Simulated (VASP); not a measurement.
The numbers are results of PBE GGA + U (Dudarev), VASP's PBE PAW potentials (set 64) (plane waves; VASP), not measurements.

A VASP calculation is set up with these files.

POSCAR:
```
WSi2
1
   -1.6154010000     1.6341810000     3.9650620000
    1.6154010000    -1.6341810000     3.9650620000
    1.6154010000     1.6341810000    -3.9650620000
Si W
2 1
Direct
  0.6650000000   0.6650000000   0.0000000000
  0.3350000000   0.3350000000   0.0000000000
 -0.0000000000   0.0165870000   0.0165870000
```

**KPOINTS**
```
kpoints
0
gamma
 12 12 12
0 0 0
```

### INCAR
```
SYSTEM=WSi2
LASPH=.True.   # aspherical one-centre terms
LWAVE=.False.
LCHARG=.False.
LDAUTYPE=2   # Dudarev
ENCUT=400   # plane-wave cut-off (eV)
SIGMA=0.1
LREAL=.False.
PREC=Accurate
LDAU=.True.
LDAUL=-1 2
ISMEAR=1
LDAUJ=0 0
NELM=100
ALGO=Normal   # blocked Davidson
LORBIT=10
EDIFF=1E-6   # SCF stop (eV)
GGA=PE   # PBE
ISIF=2   # forces and stress, cell fixed
LMAXMIX=6   # l cut-off of mixed one-centre charges
LDAUU=0 1.0
LDAUPRINT=1
```

POTCAR, in this order: Si W_sv (PBE.64 set). Program: vasp_std.

Unless said otherwise, spin-orbit coupling is left out, though it shifts the bands of the heavy elements here.

Predict the energy per atom (σ→0), pressure, largest force, band gap (on the k-mesh).

```yaml
energy per atom (σ→0): -7.884 eV/atom
band gap (on the k-mesh): none (metal, semimetal or under 0.01 eV)
pressure: -3.24 GPa
largest_force: 0.506 eV/Å
```

OSZICAR:
```
...
DAV:   6    -0.237523336146E+02    0.85875E+00   -0.56191E+00 10115   0.171E+01    0.753E+00
DAV:   7    -0.236757873834E+02    0.76546E-01   -0.36007E-01  9632   0.359E+00    0.436E+00
DAV:   8    -0.236536326424E+02    0.22155E-01   -0.54285E-02 10969   0.200E+00    0.314E-01
DAV:   9    -0.236533596300E+02    0.27301E-03   -0.13717E-03  9954   0.312E-01    0.191E-01
DAV:  10    -0.236533328420E+02    0.26788E-04   -0.37332E-04 10675   0.193E-01    0.362E-02
DAV:  11    -0.236533253703E+02    0.74717E-05   -0.44328E-05 10605   0.559E-02    0.152E-02
DAV:  12    -0.236533251563E+02    0.21404E-06   -0.18965E-06  7283   0.104E-02
   1 F= -.23653325E+02 E0= -.23653330E+02  d E =0.141580E-04
```

The compound is WSi2 in a distorted MoSi2 type structure: the tetragonal cell is slightly strained to orthorhombic and the W atom is shifted off its symmetric site, so the forces don't vanish. The cell was not relaxed at this level. The run is one of a series of settings (LDAU = .TRUE., LDAUJ = 0 0, LDAUL = -1 2, LDAUTYPE = 2, LDAUU = 0 1.0 against the base run), some of them coarse on purpose.
